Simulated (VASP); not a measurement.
# SrCl2 in VASP: how settings move the PBE single point

The PBE single point of fluorite SrCl2, under -1.5 % biaxial strain in x and y, free along z is repeated with altered inputs. Which of them can be trusted?

Code: VASP 6.6.1. PAW datasets, plane waves. Computed at 0 K without zero-point motion; spin polarisation is off.

## (1) The cell

The cell comes from an earlier relaxation with r2SCAN in another program, then strained, with the atoms relaxed again.

The symmetry is I4/mmm (No. 139, tetragonal); conventional cell a = 4.872 Å, c = 7.048 Å, 27.89 Å³ an atom. Near Sr stand 8 Cl at 3.01 Å; near Cl stand 4 Sr at 3.01 Å and 4 Cl at 3.45 Å.

The structure in full:

```
CELL_PARAMETERS angstrom
0.00000 3.44525 3.52395
3.44525 0.00000 3.52395
3.44525 3.44525 0.00000
ATOMIC_POSITIONS crystal
Sr 0.00000 0.00000 0.00000
Cl 0.25000 0.25000 0.25000
Cl 0.75000 0.75000 0.75000
```

## (2) Reference

The input, INCAR:

```
ENCUT = 520.000000
SIGMA = 0.020000
EDIFF = 1.00e-07
GGA = PE
PREC = Accurate
IBRION = -1
ISIF = 2
ISMEAR = -1
NBANDS = 19
NELM = 120
NSW = 0
LASPH = .TRUE.
LCHARG = .FALSE.
LWAVE = .FALSE.
LREAL = .FALSE.
```

The input, KPOINTS:

```
KPOINTS created by Atomic Simulation Environment
0
Gamma
6 6 6
0 0 0
```

The input, POSCAR:

```
Sr Cl
 1.0000000000000000
     0.0000000000000000    3.4452523140000002    3.5239509709000001
     3.4452523140000002    0.0000000000000000    3.5239509709000001
     3.4452523140000002    3.4452523140000002    0.0000000000000000
 Sr  Cl
   1   2
Cartesian
  0.0000000000000000  0.0000000000000000  0.0000000000000000
  1.7226261570000001  1.7226261570000001  1.7619754854500000
  5.1678784709999999  5.1678784709999999  5.2859264563500012
```

A file KPOINTS_OPT adds named points for the levels; it doesn't enter the self-consistent loop.

Potentials: the recommended PBE PAW datasets, 24 valence electrons.

Launch:

```bash
$ mpirun -np 1 vasp_std
```

The closing lines of the self-consistent loop in OSZICAR:

```text
DAV:  12    -0.127667428960E+02   -0.21394E-04   -0.25028E-05  1238   0.254E-02    0.737E-03
DAV:  13    -0.127667435508E+02   -0.65476E-06   -0.97659E-07  1543   0.583E-03    0.448E-03
DAV:  14    -0.127667435632E+02   -0.12441E-07   -0.37611E-07  1196   0.382E-03
   1 F= -.12766744E+02 E0= -.12766744E+02  d E =-.403416E-13
```

Run time: 55 s. Hardware: 1 MPI rank of Intel Xeon Platinum 8488C, shared host; peak memory 0.25 GiB.

Values of the reference: energy (σ→0) -12.7667 eV, pressure 1.67 GPa, gap on the mesh 5.33 eV.

## (3) Variant 1

The input, INCAR:

```
ENCUT = 520.000000
EDIFF = 1.00e-07
GGA = PE
PREC = Accurate
IBRION = -1
ISIF = 2
NBANDS = 19
NELM = 120
NSW = 0
LASPH = .TRUE.
LCHARG = .FALSE.
LWAVE = .FALSE.
LREAL = .FALSE.
ISMEAR = -4
SIGMA = 0.3
```

KPOINTS is that of step 2.

POSCAR is that of step 2.

Launch:

```bash
$ mpirun -np 1 vasp_std
```

Printed to the terminal (iteration lines stand in OSZICAR):

```text
POSCAR found type information on POSCAR SrCl
 POSCAR found :  2 types and       3 ions
 LDA part: xc-table for (Slater+PW92), standard interpolation
 POSCAR, INCAR and KPOINTS ok, starting setup
 FFT: planning ... GRIDC
 FFT: planning ... GRID_SOFT
 FFT: planning ... GRID
 WAVECAR not read
 entering main loop
```

OSZICAR:

```text
N       E                     dE             d eps       ncg     rms          rms(c)
DAV:   1     0.139338150936E+03    0.13934E+03   -0.11561E+04  1140   0.114E+03
DAV:   2    -0.411605052464E+01   -0.14345E+03   -0.14050E+03  1513   0.220E+02
DAV:   3    -0.127773113432E+02   -0.86613E+01   -0.86293E+01  1497   0.544E+01
DAV:   4    -0.130358750470E+02   -0.25856E+00   -0.25824E+00  1904   0.819E+00
DAV:   5    -0.130393340349E+02   -0.34590E-02   -0.34582E-02  1578   0.809E-01    0.134E+01
DAV:   6    -0.127493151602E+02    0.29002E+00   -0.58142E-01  1340   0.428E+00    0.857E+00
DAV:   7    -0.127592352853E+02   -0.99201E-02   -0.36781E-01  1568   0.365E+00    0.208E+00
DAV:   8    -0.127642375321E+02   -0.50022E-02   -0.54910E-02  1285   0.129E+00    0.405E-01
DAV:   9    -0.127653003582E+02   -0.10628E-02   -0.19922E-03  1454   0.269E-01    0.145E-01
DAV:  10    -0.127666065095E+02   -0.13062E-02   -0.89264E-04  1234   0.175E-01    0.355E-02
DAV:  11    -0.127667215025E+02   -0.11499E-03   -0.79639E-05  1458   0.502E-02    0.412E-02
DAV:  12    -0.127667428959E+02   -0.21393E-04   -0.25028E-05  1238   0.254E-02    0.737E-03
DAV:  13    -0.127667435507E+02   -0.65479E-06   -0.97659E-07  1543   0.583E-03    0.448E-03
DAV:  14    -0.127667435632E+02   -0.12490E-07   -0.37611E-07  1196   0.382E-03
   1 F= -.12766744E+02 E0= -.12766744E+02  d E =0.000000E+00
```

From OUTCAR:

```text
k-points           NKPTS =     30   k-points in BZ     NKDIM =     30   number of bands    NBANDS=     19

   NELECT =      24.0000    total number of electrons

   dimension x,y,z NGX =    40 NGY =   40 NGZ =   36
   dimension x,y,z NGXF=    80 NGYF=   80 NGZF=   72

  energy-cutoff  :      520.00
  volume of cell :       83.66
      direct lattice vectors                 reciprocal lattice vectors
     0.000000000  3.445252314  3.523950971    -0.145127252  0.145127252  0.141886197
     3.445252314  0.000000000  3.523950971     0.145127252 -0.145127252  0.141886197
     3.445252314  3.445252314  0.000000000     0.145127252  0.145127252 -0.141886197

 k-points in reciprocal lattice and weights: KPOINTS created by Atomic Simulation Env
   0.00000000  0.00000000  0.00000000       0.005
   0.16666667 -0.00000000  0.00000000       0.037
   0.33333333 -0.00000000  0.00000000       0.037
   0.50000000  0.00000000  0.00000000       0.019
   0.16666667  0.16666667  0.00000000       0.009
   0.33333333  0.16666667  0.00000000       0.037
   0.50000000  0.16666667  0.00000000       0.037
  -0.33333333  0.16666667  0.00000000       0.037
[... 22 more k-points ...]

 E-fermi :   0.3034

 k-point     1 :       0.0000    0.0000    0.0000
  band No.  band energies     occupation
      1     -32.5901      2.00000
      2     -14.5902      2.00000
      3     -14.5902      2.00000
      4     -14.5842      2.00000
      5     -13.1005      2.00000
      6     -12.2175      2.00000
      7      -1.9472      2.00000
      8      -1.9472      2.00000
      9      -1.8808      2.00000
     10      -0.2056      2.00000
     11      -0.0322      2.00000
     12      -0.0322      2.00000
     13       5.6260      0.00000
     14       6.2863      0.00000
     15       6.4183      0.00000
     16       9.2453      0.00000
     17       9.3440      0.00000
     18       9.3440      0.00000
     19       9.6442      0.00000

 k-point     2 :       0.1667   -0.0000    0.0000
  band No.  band energies     occupation
      1     -32.5892      2.00000
      2     -14.6861      2.00000
      3     -14.5936      2.00000
      4     -14.5901      2.00000
      5     -12.9383      2.00000
      6     -12.2764      2.00000
      7      -1.8387      2.00000
      8      -1.8133      2.00000
      9      -1.7236      2.00000
     10      -0.4406      2.00000
     11      -0.2591      2.00000
     12      -0.1931      2.00000
     13       6.2002      0.00000
     14       6.5367      0.00000
     15       6.6181      0.00000
     16       8.3033      0.00000
     17       9.0428      0.00000
     18       9.0458      0.00000
     19      10.1257      0.00000

[... the tables of k-points 3 to 30 left out ...]

  Total        1.0749624      1.0749624      0.4591965      0.0000000      0.0000000      0.0000000
  in kB       20.5874210     20.5874210      8.7944210      0.0000000      0.0000000      0.0000000
  external PRESSURE =      16.6564210 kB  Pullay stress =       0.0000000 kB

 POSITION                                       TOTAL-FORCE (eV/Angst)
 -----------------------------------------------------------------------------------
      0.00000      0.00000      0.00000         0.000000     -0.000000     -0.000000
      1.72263      1.72263      1.76198        -0.000000     -0.000000      0.000000
      5.16788      5.16788      5.28593         0.000000      0.000000     -0.000000
 -----------------------------------------------------------------------------------
    total drift:                               -0.000000     -0.000000      0.000000

  FREE ENERGIE OF THE ION-ELECTRON SYSTEM (eV)
  ---------------------------------------------------
  free  energy   TOTEN  =       -12.7667435632 eV

  energy  without entropy=      -12.7667435632  energy(sigma->0) =      -12.76674356
```

It took 52 s on 1 MPI rank of Intel Xeon Platinum 8488C, shared host; peak memory 0.24 GiB.

Changed: ISMEAR = -4, SIGMA = 0.3. The run ends normally. Against the reference the energy moves by less than 0.1 meV/atom.

## (4) Variant 2

Edit INCAR of step 2 so:

```diff
@@ -9,3 +9,2 @@
 NBANDS = 19
-NELM = 120
 NSW = 0
@@ -15 +14,3 @@
 LREAL = .FALSE.
+AMIX = 0.05
+NELM = 90
```

KPOINTS is that of step 2.

POSCAR is that of step 2.

Launch:

```bash
$ mpirun -np 1 vasp_std
```

Printed to the terminal (iteration lines stand in OSZICAR):

```text
POSCAR found type information on POSCAR SrCl
 POSCAR found :  2 types and       3 ions
 LDA part: xc-table for (Slater+PW92), standard interpolation
 POSCAR, INCAR and KPOINTS ok, starting setup
 FFT: planning ... GRIDC
 FFT: planning ... GRID_SOFT
 FFT: planning ... GRID
 WAVECAR not read
 entering main loop
```

OSZICAR:

```text
N       E                     dE             d eps       ncg     rms          rms(c)
DAV:   1     0.139152516070E+03    0.13915E+03   -0.11561E+04  1140   0.114E+03
DAV:   2    -0.411605052465E+01   -0.14327E+03   -0.13949E+03  1513   0.220E+02
DAV:   3    -0.127773113432E+02   -0.86613E+01   -0.86293E+01  1497   0.544E+01
DAV:   4    -0.130358750470E+02   -0.25856E+00   -0.25824E+00  1904   0.819E+00
DAV:   5    -0.130393340349E+02   -0.34590E-02   -0.34582E-02  1578   0.809E-01    0.134E+01
DAV:   6    -0.129712079269E+02    0.68126E-01   -0.14611E-02  1573   0.695E-01    0.128E+01
DAV:   7    -0.128286213766E+02    0.14259E+00   -0.23986E+00  1293   0.859E+00    0.576E+00
DAV:   8    -0.127682207409E+02    0.60401E-01   -0.25092E-01  1416   0.311E+00    0.239E+00
DAV:   9    -0.127657636952E+02    0.24570E-02   -0.49513E-02  1419   0.129E+00    0.566E-01
DAV:  10    -0.127657298717E+02    0.33823E-04   -0.20299E-03  1506   0.262E-01    0.504E-01
DAV:  11    -0.127669576052E+02   -0.12277E-02   -0.21691E-03  1239   0.297E-01    0.483E-01
DAV:  12    -0.127667245664E+02    0.23304E-03   -0.84179E-04  1500   0.186E-01    0.389E-02
DAV:  13    -0.127667348097E+02   -0.10243E-04   -0.43883E-05  1433   0.415E-02    0.299E-02
DAV:  14    -0.127667357129E+02   -0.90323E-06   -0.60009E-07  1523   0.562E-03    0.306E-02
DAV:  15    -0.127667435293E+02   -0.78164E-05   -0.31108E-05  1211   0.450E-02    0.301E-02
DAV:  16    -0.127667443358E+02   -0.80651E-06   -0.27149E-06  1397   0.109E-02    0.111E-02
DAV:  17    -0.127667444043E+02   -0.68463E-07   -0.22770E-07  1315   0.290E-03
   1 F= -.12766744E+02 E0= -.12766744E+02  d E =-.408241E-13
```

OUTCAR, selected sections:

```text
k-points           NKPTS =     30   k-points in BZ     NKDIM =     30   number of bands    NBANDS=     19

   NELECT =      24.0000    total number of electrons

   dimension x,y,z NGX =    40 NGY =   40 NGZ =   36
   dimension x,y,z NGXF=    80 NGYF=   80 NGZF=   72

  energy-cutoff  :      520.00
  volume of cell :       83.66
      direct lattice vectors                 reciprocal lattice vectors
     0.000000000  3.445252314  3.523950971    -0.145127252  0.145127252  0.141886197
     3.445252314  0.000000000  3.523950971     0.145127252 -0.145127252  0.141886197
     3.445252314  3.445252314  0.000000000     0.145127252  0.145127252 -0.141886197

 k-points in reciprocal lattice and weights: KPOINTS created by Atomic Simulation Env
   0.00000000  0.00000000  0.00000000       0.005
   0.16666667 -0.00000000  0.00000000       0.037
   0.33333333 -0.00000000  0.00000000       0.037
   0.50000000  0.00000000  0.00000000       0.019
   0.16666667  0.16666667  0.00000000       0.009
   0.33333333  0.16666667  0.00000000       0.037
   0.50000000  0.16666667  0.00000000       0.037
  -0.33333333  0.16666667  0.00000000       0.037
[... 22 more k-points ...]

 E-fermi :   0.8277

 k-point     1 :       0.0000    0.0000    0.0000
  band No.  band energies     occupation
      1     -32.5893      2.00000
      2     -14.5896      2.00000
      3     -14.5896      2.00000
      4     -14.5836      2.00000
      5     -13.0999      2.00000
      6     -12.2169      2.00000
      7      -1.9468      2.00000
      8      -1.9468      2.00000
      9      -1.8804      2.00000
     10      -0.2051      2.00000
     11      -0.0317      2.00000
     12      -0.0317      2.00000
     13       5.6262      0.00000
     14       6.2865      0.00000
     15       6.4184      0.00000
     16       9.2454      0.00000
     17       9.3440      0.00000
     18       9.3440      0.00000
     19       9.6447      0.00000

 k-point     2 :       0.1667   -0.0000    0.0000
  band No.  band energies     occupation
      1     -32.5884      2.00000
      2     -14.6855      2.00000
      3     -14.5930      2.00000
      4     -14.5895      2.00000
      5     -12.9377      2.00000
      6     -12.2759      2.00000
      7      -1.8383      2.00000
      8      -1.8129      2.00000
      9      -1.7232      2.00000
     10      -0.4402      2.00000
     11      -0.2586      2.00000
     12      -0.1926      2.00000
     13       6.2004      0.00000
     14       6.5369      0.00000
     15       6.6183      0.00000
     16       8.3035      0.00000
     17       9.0431      0.00000
     18       9.0460      0.00000
     19      10.1232      0.00000

[... the tables of k-points 3 to 30 left out ...]

  Total        1.0620142      1.0620142      0.4458783      0.0000000      0.0000000      0.0000000
  in kB       20.3394400     20.3394400      8.5393540      0.0000000      0.0000000      0.0000000
  external PRESSURE =      16.4060780 kB  Pullay stress =       0.0000000 kB

 POSITION                                       TOTAL-FORCE (eV/Angst)
 -----------------------------------------------------------------------------------
      0.00000      0.00000      0.00000         0.000000     -0.000000      0.000000
      1.72263      1.72263      1.76198        -0.000000     -0.000000      0.000000
      5.16788      5.16788      5.28593         0.000000      0.000000     -0.000000
 -----------------------------------------------------------------------------------
    total drift:                               -0.000000     -0.000000      0.000000

  FREE ENERGIE OF THE ION-ELECTRON SYSTEM (eV)
  ---------------------------------------------------
  free  energy   TOTEN  =       -12.7667444043 eV

  energy  without entropy=      -12.7667444043  energy(sigma->0) =      -12.76674440
```

It took 59 s on 1 MPI rank of Intel Xeon Platinum 8488C, shared host; peak memory 0.24 GiB.

Changed: AMIX = 0.05, NELM = 90. The run ends normally. Against the reference the energy moves by less than 0.1 meV/atom. The route differs and the result agrees.

## (5) Variant 3

Edit INCAR of step 2 so:

```diff
@@ -8,4 +8,2 @@
 ISMEAR = -1
-NBANDS = 19
-NELM = 120
 NSW = 0
@@ -15 +13,3 @@
 LREAL = .FALSE.
+NBANDS = 36
+NELM = 89
```

KPOINTS is that of step 2.

POSCAR is that of step 2.

Launch:

```bash
$ mpirun -np 1 vasp_std
```

Standard output, without the iteration lines:

```text
POSCAR found type information on POSCAR SrCl
 POSCAR found :  2 types and       3 ions
 LDA part: xc-table for (Slater+PW92), standard interpolation
 POSCAR, INCAR and KPOINTS ok, starting setup
 FFT: planning ... GRIDC
 FFT: planning ... GRID_SOFT
 FFT: planning ... GRID
 WAVECAR not read
 entering main loop
```

OSZICAR:

```text
N       E                     dE             d eps       ncg     rms          rms(c)
DAV:   1     0.120528931367E+03    0.12053E+03   -0.10370E+04  2160   0.596E+02
DAV:   2    -0.579693097682E+01   -0.12633E+03   -0.12051E+03  2680   0.149E+02
DAV:   3    -0.128568619663E+02   -0.70599E+01   -0.69919E+01  2960   0.301E+01
DAV:   4    -0.130380247133E+02   -0.18116E+00   -0.18095E+00  3124   0.418E+00
DAV:   5    -0.130393488877E+02   -0.13242E-02   -0.13241E-02  2784   0.347E-01    0.134E+01
DAV:   6    -0.127499624042E+02    0.28939E+00   -0.30199E-01  2572   0.226E+00    0.846E+00
DAV:   7    -0.127594129482E+02   -0.94505E-02   -0.23048E-01  2868   0.194E+00    0.209E+00
DAV:   8    -0.127645829362E+02   -0.51700E-02   -0.28121E-02  2512   0.639E-01    0.352E-01
DAV:   9    -0.127655125604E+02   -0.92962E-03   -0.11937E-03  2560   0.136E-01    0.137E-01
DAV:  10    -0.127666357005E+02   -0.11231E-02   -0.59168E-04  2372   0.852E-02    0.337E-02
DAV:  11    -0.127667264307E+02   -0.90730E-04   -0.44889E-05  2664   0.250E-02    0.350E-02
DAV:  12    -0.127667416550E+02   -0.15224E-04   -0.90231E-06  2348   0.109E-02    0.635E-03
DAV:  13    -0.127667434609E+02   -0.18060E-05   -0.15154E-06  2608   0.445E-03    0.198E-03
DAV:  14    -0.127667435753E+02   -0.11441E-06   -0.13918E-07  2372   0.136E-03    0.191E-03
DAV:  15    -0.127667435773E+02   -0.19697E-08   -0.21377E-08  2336   0.539E-04
   1 F= -.12766744E+02 E0= -.12766744E+02  d E =-.236170E-10
```

Parts of OUTCAR:

```text
k-points           NKPTS =     30   k-points in BZ     NKDIM =     30   number of bands    NBANDS=     36

   NELECT =      24.0000    total number of electrons

   dimension x,y,z NGX =    40 NGY =   40 NGZ =   36
   dimension x,y,z NGXF=    80 NGYF=   80 NGZF=   72

  energy-cutoff  :      520.00
  volume of cell :       83.66
      direct lattice vectors                 reciprocal lattice vectors
     0.000000000  3.445252314  3.523950971    -0.145127252  0.145127252  0.141886197
     3.445252314  0.000000000  3.523950971     0.145127252 -0.145127252  0.141886197
     3.445252314  3.445252314  0.000000000     0.145127252  0.145127252 -0.141886197

 k-points in reciprocal lattice and weights: KPOINTS created by Atomic Simulation Env
   0.00000000  0.00000000  0.00000000       0.005
   0.16666667 -0.00000000  0.00000000       0.037
   0.33333333 -0.00000000  0.00000000       0.037
   0.50000000  0.00000000  0.00000000       0.019
   0.16666667  0.16666667  0.00000000       0.009
   0.33333333  0.16666667  0.00000000       0.037
   0.50000000  0.16666667  0.00000000       0.037
  -0.33333333  0.16666667  0.00000000       0.037
[... 22 more k-points ...]

 E-fermi :   0.6945

 k-point     1 :       0.0000    0.0000    0.0000
  band No.  band energies     occupation
      1     -32.5900      2.00000
      2     -14.5900      2.00000
      3     -14.5900      2.00000
      4     -14.5841      2.00000
      5     -13.1006      2.00000
      6     -12.2176      2.00000
      7      -1.9473      2.00000
      8      -1.9473      2.00000
      9      -1.8808      2.00000
     10      -0.2057      2.00000
     11      -0.0323      2.00000
     12      -0.0323      2.00000
     13       5.6260      0.00000
     14       6.2864      0.00000
     15       6.4183      0.00000
     16       9.2453      0.00000
     17       9.3439      0.00000
     18       9.3439      0.00000
     19       9.6439      0.00000
     20       9.6439      0.00000
     21       9.6549      0.00000
     22      13.9622      0.00000
     23      14.0476      0.00000
     24      14.2523      0.00000
     25      17.2191      0.00000
     26      17.2191      0.00000
     27      17.2312      0.00000
     28      18.5469      0.00000
     29      18.8246      0.00000
     30      18.8246      0.00000
     31      19.7097      0.00000
     32      20.0907      0.00000
     33      21.1954      0.00000
     34      21.3815      0.00000
     35      21.4337      0.00000
     36      21.4340      0.00000

[... the tables of k-points 2 to 30 left out ...]

  Total        1.0759905      1.0759905      0.4602572      0.0000000      0.0000000      0.0000000
  in kB       20.6071110     20.6071110      8.8147358      0.0000000      0.0000000      0.0000000
  external PRESSURE =      16.6763192 kB  Pullay stress =       0.0000000 kB

 POSITION                                       TOTAL-FORCE (eV/Angst)
 -----------------------------------------------------------------------------------
      0.00000      0.00000      0.00000        -0.000000      0.000000     -0.000000
      1.72263      1.72263      1.76198         0.000000     -0.000000     -0.000000
      5.16788      5.16788      5.28593         0.000000     -0.000000      0.000000
 -----------------------------------------------------------------------------------
    total drift:                               -0.000000     -0.000000      0.000000

  FREE ENERGIE OF THE ION-ELECTRON SYSTEM (eV)
  ---------------------------------------------------
  free  energy   TOTEN  =       -12.7667435773 eV

  energy  without entropy=      -12.7667435773  energy(sigma->0) =      -12.76674358
```

It took 89 s on 1 MPI rank of Intel Xeon Platinum 8488C, shared host; peak memory 0.25 GiB.

Changed: NBANDS = 36, NELM = 89. The run ends normally. Against the reference the energy moves by less than 0.1 meV/atom.

(Part 1 of 2 ends here.)
